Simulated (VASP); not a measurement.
# BIr (Pm-3m) in VASP: notebook

Aim: see how the results for BIr move with the level of theory and the settings. Levels: PBEsol, LDA+U. Tasks: single point, relaxation of cell and atoms.

Program: VASP 6.6.1. These are calculated values, not measurements. Logs are shortened: lines on timing, memory, paths and dates and some standing lists are left out, and cuts for length are marked.

## 1. The cell of the first run

It takes space group Pm-3m (No. 221, cubic). Conventional cell: a = 2.736 Å, b = 2.736 Å, c = 2.736 Å, α = 90.00°, β = 90.00°, γ = 90.00°. Within 3.1 Å of B (site symmetry m-3m) lie 8 Ir at 2.37 Å and 6 B at 2.74 Å. Ir (site symmetry m-3m) has 8 B at 2.37 Å and 6 Ir at 2.74 Å within 3.1 Å.

## 2. Single point, PBEsol

File INCAR:

```
SYSTEM = BIr
PREC     = Accurate       ! precision mode
ENCUT    = 560            ! plane-wave cutoff, eV
EDIFF    = 1E-6           ! SCF threshold, eV
ISMEAR   = -1             ! smearing method
SIGMA    = 0.05           ! smearing width, eV
LREAL    = .False.        ! projectors in reciprocal space
LASPH    = .True.         ! aspherical terms in the spheres
NELM     = 120            ! most SCF steps
ALGO     = Normal         ! electronic algorithm
ISIF     = 2              ! what is computed and relaxed
LWAVE    = .False.        ! write WAVECAR
LCHARG   = .False.        ! write CHGCAR
GGA      = PS             ! functional
NBANDS   = 17             ! bands
GGA_COMPAT= .False.
```

File KPOINTS:

```
regular mesh
0
Gamma
  10 10 10
  0 0 0
```

File POSCAR:

```
BIr
1.0
    2.7359300000      0.0000000000      0.0000000000
    0.0000000000      2.7359300000      0.0000000000
    0.0000000000      0.0000000000      2.7359300000
B Ir
1 1
Direct
    0.5000000000      0.5000000000      0.5000000000
    0.0000000000      0.0000000000      0.0000000000
```

Potentials or basis: VASP PAW PBE potentials, release 64 (B, Ir_sv_GW).

Started as:

```sh
$ cat potpaw_PBE.64/B/POTCAR potpaw_PBE.64/Ir_sv_GW/POTCAR > POTCAR
$ mpirun -np 1 vasp_std > vasp.out
```

OUTCAR:

```text
SYSTEM = BIr
   PREC = Accurate
   ENCUT = 560
   EDIFF = 1E-6
   ISMEAR = -1
   LREAL = .False.
   LASPH = .True.
   NELM = 120
   ISIF = 2
   GGA = PS

 ion  position               nearest neighbor table
   1  0.500  0.500  0.500-   2 2.37   2 2.37   2 2.37   2 2.37   2 2.37   2 2.37   2 2.37   2 2.37

   2  0.000  0.000  0.000-   1 2.37   1 2.37   1 2.37   1 2.37   1 2.37   1 2.37   1 2.37   1 2.37

  LATTYP: Found a simple cubic cell.
 ALAT       =     2.7359300000

  Lattice vectors:

 A1 = (   2.7359300000,   0.0000000000,   0.0000000000)
 A2 = (   0.0000000000,   2.7359300000,   0.0000000000)
 A3 = (   0.0000000000,   0.0000000000,   2.7359300000)

Analysis of symmetry for initial positions (statically):
=====================================================================
 Subroutine PRICEL returns:
 Original cell was already a primitive cell.

 Routine SETGRP: Setting up the symmetry group for a
 simple cubic supercell.

 Subroutine GETGRP returns: Found 48 space group operations
 (whereof 48 operations were pure point group operations)
 out of a pool of 48 trial point group operations.

The static configuration has the point symmetry O_h .

Analysis of symmetry for dynamics (positions and initial velocities):
=====================================================================
 Subroutine PRICEL returns:
 Original cell was already a primitive cell.

 Routine SETGRP: Setting up the symmetry group for a
 simple cubic supercell.

 Subroutine GETGRP returns: Found 48 space group operations
 (whereof 48 operations were pure point group operations)
 out of a pool of 48 trial point group operations.

The dynamic configuration has the point symmetry O_h .

 Subroutine INISYM returns: Found 48 space group operations
 (whereof 48 operations are pure point group operations),
 and found     1 'primitive' translations

----------------------------------------------------------------------------------------

                                     Primitive cell

  volume of cell :      20.4793

  direct lattice vectors                    reciprocal lattice vectors
     2.735930000  0.000000000  0.000000000     0.365506427  0.000000000  0.000000000
     0.000000000  2.735930000  0.000000000     0.000000000  0.365506427  0.000000000
     0.000000000  0.000000000  2.735930000     0.000000000  0.000000000  0.365506427

  length of vectors
     2.735930000  2.735930000  2.735930000     0.365506427  0.365506427  0.365506427

  position of ions in fractional coordinates (direct lattice)
     0.500000000  0.500000000  0.500000000
     0.000000000  0.000000000  0.000000000

  ion indices of the primitive-cell ions
   primitive index   ion index
                 1           1
                 2           2

----------------------------------------------------------------------------------------

 KPOINTS: regular mesh

Automatic generation of k-mesh.
 Grid dimensions read from file:
 generate k-points for:   10   10   10

 Generating k-lattice:

  Cartesian coordinates                     Fractional coordinates (reciprocal lattice)
     0.036550643  0.000000000  0.000000000     0.100000000  0.000000000  0.000000000
     0.000000000  0.036550643  0.000000000     0.000000000  0.100000000  0.000000000
     0.000000000  0.000000000  0.036550643     0.000000000  0.000000000  0.100000000

  Length of vectors
     0.036550643  0.036550643  0.036550643

  Shift w.r.t. Gamma in fractional coordinates (k-lattice)
     0.000000000  0.000000000  0.000000000

 Subroutine IBZKPT returns following result:
 ===========================================

 Found     56 irreducible k-points:

 Following reciprocal coordinates:
            Coordinates               Weight
  0.000000  0.000000  0.000000      1.000000
  0.100000  0.000000  0.000000      6.000000
  0.200000  0.000000  0.000000      6.000000
  0.300000  0.000000  0.000000      6.000000
  0.400000  0.000000  0.000000      6.000000
  0.500000  0.000000  0.000000      3.000000
[... 16 lines left out ...]
  0.200000  0.100000  0.100000     24.000000
  0.300000  0.100000  0.100000     24.000000
 [... further k-points ...]
   k-points           NKPTS =     56   k-points in BZ     NKDIM =     56   number of bands    NBANDS=     17
   number of dos      NEDOS =    301   number of ions     NIONS =      2
   total plane-waves  NPLWV =  13824
   dimension x,y,z NGX =    24 NGY =   24 NGZ =   24
   dimension x,y,z NGXF=    48 NGYF=   48 NGZF=   48
   ions per type =               1   1
   NGX,Y,Z   is equivalent  to a cutoff of  14.58, 14.58, 14.58 a.u.
   NGXF,Y,Z  is equivalent  to a cutoff of  29.17, 29.17, 29.17 a.u.
 SYSTEM =  BIr
   PREC   = accura    normal or accurate (medium, high low for compatibility)
   ISTART =      0    job   : 0-new  1-cont  2-samecut
   ICHARG =      2    charge: 1-file 2-atom 10-const
   ISPIN  =      1    spin polarized calculation?
   LNONCOLLINEAR =      F non collinear calculations
   LSORBIT =      F    spin-orbit coupling
   LASPH  =      T    aspherical Exc in radial PAW
   ENCUT  =  560.0 eV  41.16 Ry    6.42 a.u.   5.28  5.28  5.28*2*pi/ulx,y,z
   NELM   =    120;   NELMIN=  2; NELMDL= -5     # of ELM steps
   EDIFF  = 0.1E-05   stopping-criterion for ELM
   LREAL  =      F    real-space projection
   EDIFFG = 0.1E-04   stopping-criterion for IOM
   NSW    =      0    number of steps for IOM
   IBRION =     -1    ionic relax: 0-MD 1-quasi-New 2-CG
   NFREE  =      0    steps in history (QN), initial steepest desc. (CG)
   ISIF   =      2    stress and relaxation
   ISYM   =      2    0-nonsym 1-usesym 2-fastsym
   POTIM  = 0.5000    time-step for ionic-motion
   TEBEG  =    0.0;   TEEND  =   0.0 temperature during run
   PSTRESS=    0.0 pullay stress
   NELECT =      20.0000    total number of electrons
   NUPDOWN=      -1.0000    fix difference up-down
   EMIN   =  10.00;   EMAX   =-10.00  energy-range for DOS
   EFERMI =   0.00;   METHOD = LEGACY
   ISMEAR =    -1;   SIGMA  =   0.05  broadening in eV -4-tet -1-fermi 0-gaus
   EFERMI_NEDOS =   21; number of points for ismear=-14 and -15
   IALGO  =     38    algorithm
   IMIX   =      4    mixing-type and parameters
     AMIX     =   0.40;   BMIX     =  1.00
     AMIX_MAG =   1.60;   BMIX_MAG =  1.00
  volume/ion in A,a.u.               =      10.24        69.10
  Fermi-wavevector in a.u.,A,eV,Ry     =   1.624226  3.069342 35.893676  2.638111
  Thomas-Fermi vector in A             =   2.717548
   LORBIT       =      0    0 simple, 1 ext, 2 COOP (PROOUT), +10 PAW based schemes
   GGA     = PS    functional components
   LHFCALC =     F    Hartree Fock is set to
   AEXX    =    0.0000 exact exchange contribution
   IVDW    =     0    specifies the selected vdW correction
   LEPSILON=     F    determine dielectric tensor
   LRPA    =     F    only Hartree local field effects (RPA)
 non-spin polarized calculation
  energy-cutoff  :      560.00
  volume of cell :       20.48
 maximum number of plane-waves:       632
 NGX is ok and might be reduce to    24
   NGX = 11   NGY = 11   NGZ = 11

 number of electron      20.0000000 magnetization

 Free energy of the ion-electron system (eV)
  ---------------------------------------------------
  ext. energy  EPLUGINS =         0.00000000
  ---------------------------------------------------
  free energy    TOTEN  =       -17.24652570 eV

  energy without entropy =      -17.24316422  energy(sigma->0) =      -17.24484496

 E-fermi :  12.1818     XC(G=0): -14.0964

 val. band max:       12.1491278206   @ k =   0.5000   0.3000   0.3000
 cond. band min:      12.2210219956   @ k =   0.3000   0.0000   0.0000
 fundamental gap:      0.0718941750
 Fermi energy:        12.1817611215

 k-point     1 :       0.0000    0.0000    0.0000
  band No.  band energies     occupation
      1     -81.2357      2.00000
      2     -37.8720      2.00000
      3     -37.8720      2.00000
      4     -37.8720      2.00000
      5      -2.1013      2.00000
      6       5.2964      2.00000
[... 9 lines left out ...]
     16      27.7960      0.00000
     17      33.8952      0.00000

 k-point     2 :       0.1000    0.0000    0.0000
  band No.  band energies     occupation
      1     -81.2337      2.00000
      2     -37.9114      2.00000
      3     -37.8684      2.00000
      4     -37.8684      2.00000
      5      -1.8677      2.00000
      6       5.3655      2.00000
[... 9 lines left out ...]
     16      28.2933      0.00000
     17      33.5808      0.00000

 k-point     3 :       0.2000    0.0000    0.0000
  band No.  band energies     occupation
      1     -81.2290      2.00000
      2     -38.0152      2.00000
      3     -37.8596      2.00000
      4     -37.8596      2.00000
      5      -1.2003      2.00000
      6       5.5213      2.00000
[... 9 lines left out ...]
     16      29.3155      0.00000
     17      31.3351      0.00000

 k-point     4 :       0.3000    0.0000    0.0000
  band No.  band energies     occupation
      1     -81.2224      2.00000
      2     -38.1412      2.00000
      3     -37.8481      2.00000
      4     -37.8481      2.00000
      5      -0.1843      2.00000
      6       5.1494      2.00000
[... 9 lines left out ...]
     16      28.6071      0.00000
     17      28.9314      0.00000
[... 343 lines left out ...]
      1     -81.2300      2.00000
      2     -37.9076      2.00000
      3     -37.9031      2.00000
      4     -37.9031      2.00000
      5      -1.4096      2.00000
      6       5.5743      2.00000
[... 9 lines left out ...]
     16      27.2858      0.00000
     17      32.0204      0.00000

 k-point    23 :       0.2000    0.1000    0.1000
  band No.  band energies     occupation
      1     -81.2250      2.00000
      2     -38.0076      2.00000
      3     -37.8967      2.00000
      4     -37.8939      2.00000
      5      -0.7628      2.00000
      6       5.7309      2.00000
[... 9 lines left out ...]
     16      28.8159      0.00000
     17      30.5003      0.00000

 k-point    24 :       0.3000    0.1000    0.1000
  band No.  band energies     occupation
      1     -81.2189      2.00000
      2     -38.1329      2.00000
      3     -37.8852      2.00000
      4     -37.8825      2.00000
      5       0.2155      2.00000
      6       5.2611      2.00000
[... 9 lines left out ...]
     16      28.0324      0.00000
     17      28.8611      0.00000

 [... further k-points ...]
[... 5 lines left out ...]
  --------------------------------------------------------------------------------------
  -------------------------------------------------------------------------------------
  Total       -1.2135144     -1.2135144     -1.2135144      0.0000000     -0.0000000      0.0000000
  in kB      -94.9381044    -94.9381044    -94.9381044      0.0000000     -0.0000000      0.0000000
  external PRESSURE =     -94.9381044 kB  Pullay stress =       0.0000000 kB

 VOLUME and BASIS-vectors are now :
 -----------------------------------------------------------------------------
  energy-cutoff  :      560.00
  volume of cell :       20.48
      direct lattice vectors                 reciprocal lattice vectors
     2.735930000  0.000000000  0.000000000     0.365506427  0.000000000  0.000000000
     0.000000000  2.735930000  0.000000000     0.000000000  0.365506427  0.000000000
     0.000000000  0.000000000  2.735930000     0.000000000  0.000000000  0.365506427

 POSITION                                       TOTAL-FORCE (eV/Angst)
 -----------------------------------------------------------------------------------
      1.36797      1.36797      1.36797         0.000000      0.000000      0.000000
      0.00000      0.00000      0.00000         0.000000      0.000000      0.000000
 -----------------------------------------------------------------------------------
    total drift:                               -0.000000      0.000000      0.000000

  FREE ENERGIE OF THE ION-ELECTRON SYSTEM (eV)
  ---------------------------------------------------
  free  energy   TOTEN  =       -17.2465256997 eV

  energy  without entropy=      -17.2431642214  energy(sigma->0) =      -17.24484496
```

It took 13 s on 1 thread of AMD EPYC 7R13 (Zen 3), shared host; peak memory 0.13 GiB.

Results:

```
Free energy            : -17.2465 eV
Pressure               : -9.5 GPa
Band gap on the k mesh : zero (bands 10 and 11 overlap by 0.94 eV)
```

Caveat: the cell stands under tension; the PAW data sets were made with another functional, which shifts forces and pressure a little; spin-orbit coupling is left out, which moves the levels of the heavy elements.

## 3. Single point, PBEsol

This run uses another cell than the first one, of 10.00 Å³/atom.

File INCAR:

```
  ALGO = Normal
  EDIFF = 1E-6
  ENCUT = 560
  GGA = PS
  GGA_COMPAT = F
  ISIF = 2
  ISMEAR = -1
  LASPH = T
  LCHARG = T
  LELF = T
  LREAL = F
  LVHAR = T
  LWAVE = F
  NBANDS = 17
  NELM = 120
  PREC = Accurate
  SIGMA = 0.05
```

File KPOINTS:

```
k-points
0
Gamma
  10 10 10
```

File POSCAR:

```
BIr
1.0
    2.7140926022      0.0000000000      0.0000000000
    0.0000000000      2.7140926022      0.0000000000
    0.0000000000      0.0000000000      2.7140926022
B Ir
1 1
Direct
    0.5000000000      0.5000000000      0.5000000000
    0.0000000000      0.0000000000      0.0000000000
```

Potentials or basis: VASP PAW PBE potentials, release 64 (B, Ir_sv_GW).

Started as:

```sh
$ cat potpaw_PBE.64/B/POTCAR potpaw_PBE.64/Ir_sv_GW/POTCAR > POTCAR
$ mpirun -np 1 vasp_std > vasp.out
```

Wall time 15 s (1 thread of AMD EPYC 7R13 (Zen 3), shared host); peak memory 0.13 GiB.

It converged, with:

| Item | Value |
| --- | --- |
| Free energy | -17.2594 eV |
| Pressure | -1.1 GPa |
| Band gap on the k mesh | zero (bands 10 and 11 overlap by 0.98 eV) |

Levels at points of the mesh, in eV from the Fermi level:
```
           k point  band 8  band 9  band 10  band 11  band 12  band 13
(0.00, 0.00, 0.00)   -1.20   -1.20    -1.20     1.51     1.51     1.51
(0.50, 0.00, 0.00)   -4.76   -4.76    -0.87     1.14     7.34     7.34
(0.50, 0.50, 0.00)   -4.66   -3.21    -3.21     0.77     3.67     4.18
(0.50, 0.50, 0.50)   -3.00    0.93     0.93     5.24     5.24     5.24
```

Caveat: the PAW data sets were made with another functional, which shifts forces and pressure a little; spin-orbit coupling is left out, which moves the levels of the heavy elements.

## 4. Relaxation of cell and atoms, LDA+U

File INCAR:

```
  ALGO = Normal
  EDIFF = 1E-7
  EDIFFG = -0.01
  ENCUT = 500
  GGA = CA
  GGA_COMPAT = False
  IBRION = 2
  ISIF = 3
  ISMEAR = -1
  LASPH = True
  LCHARG = False
  LDAU = True
  LDAUJ = 0 0
  LDAUL = -1 2
  LDAUPRINT = 1
  LDAUTYPE = 2
  LDAUU = 0 4
  LMAXMIX = 4
  LREAL = False
  LWAVE = False
  NELM = 200
  NELMIN = 4
  NSW = 60
  PREC = Accurate
  SIGMA = 0.05
```

KPOINTS is that of step 3.

File POSCAR:

```
BIr
1.0
    2.7359300000      0.0000000000      0.0000000000
    0.0000000000      2.7359300000      0.0000000000
    0.0000000000      0.0000000000      2.7359300000
B Ir
1 1
Direct
    0.5000000000      0.5000000000      0.5000000000
    0.0000000000      0.0000000000      0.0000000000
```

Potentials or basis: VASP PAW LDA potentials, release 64 (B, Ir).

Started as:

```sh
$ cat potpaw_LDA.64/B/POTCAR potpaw_LDA.64/Ir/POTCAR > POTCAR
$ mpirun -np 1 vasp_std > vasp.out
```

Wall time 72 s (1 thread of Intel Xeon 8259CL, shared host); peak memory 0.14 GiB.

The run converged. Its results:

```
Free energy                           : -13.9307 eV
Relaxed volume                        : 9.48 Å³/atom
Relaxed cell                          : a = 2.666 Å, b = 2.666 Å, c = 2.666 Å, α = 90.00°, β = 90.00°, γ = 90.00°
Space group after relaxing (to 0.1 Å) : Pm-3m (No. 221)
Energy gained by relaxing             : 65.0 meV/atom
Ionic steps                           : 7
Pressure after relaxing               : 0.0 GPa
Band gap on the k mesh                : zero (bands 6 and 7 overlap by 0.87 eV)
```

Step by step:
| step | energy change (eV) | largest force (eV/Å) | pressure (GPa) | volume (Å³) |
| --- | --- | --- | --- | --- |
| 1 | 0.0000 | 0.0000 | -25.44 | 20.48 |
| 2 | 0.6040 | 0.0000 | 93.29 | 16.03 |
| 3 | -0.1296 | 0.0000 | -1.76 | 19.04 |
| 4 | -0.1300 | 0.0000 | -0.35 | 18.97 |
| 5 | -0.1300 | 0.0000 | 0.25 | 18.94 |
| 6 | -0.1300 | 0.0000 | -0.49 | 18.97 |
| 7 | -0.1301 | 0.0000 | 0.00 | 18.95 |

Final structure:
```xyz
2
Lattice="2.6661 0.0000 0.0000 0.0000 2.6661 0.0000 0.0000 0.0000 2.6661" Properties=species:S:1:pos:R:3 pbc="T T T"
B     1.3330    1.3330    1.3330
Ir    0.0000    0.0000    0.0000
```

Levels at points of the mesh, in eV from the Fermi level:
| k point | band 4 | band 5 | band 6 | band 7 | band 8 | band 9 |
| --- | --- | --- | --- | --- | --- | --- |
| (0.00, 0.00, 0.00) | -2.00 | -2.00 | -2.00 | 1.55 | 1.55 | 1.55 |
| (0.50, 0.00, 0.00) | -5.79 | -5.79 | -1.65 | 1.10 | 7.26 | 7.26 |
| (0.50, 0.50, 0.00) | -4.70 | -4.20 | -4.20 | 0.64 | 3.66 | 4.26 |
| (0.50, 0.50, 0.50) | -2.81 | 0.81 | 0.81 | 5.95 | 5.95 | 5.95 |

Eigenvalues of the final occupation matrices:
```
    site  spin  trace               eigenvalues
site 2 d     1   3.96  0.72 0.72 0.84 0.84 0.84
site 2 d     2   3.96  0.72 0.72 0.84 0.84 0.84
```

Caveat: spin-orbit coupling is left out, which moves the levels of the heavy elements; U without spin polarisation on a metal has little footing; the U is typed as a test and isn't derived for this compound.

[end of part 1 of 2]

The gap in the log of VASP goes by the Fermi energy; the results here count the filled bands.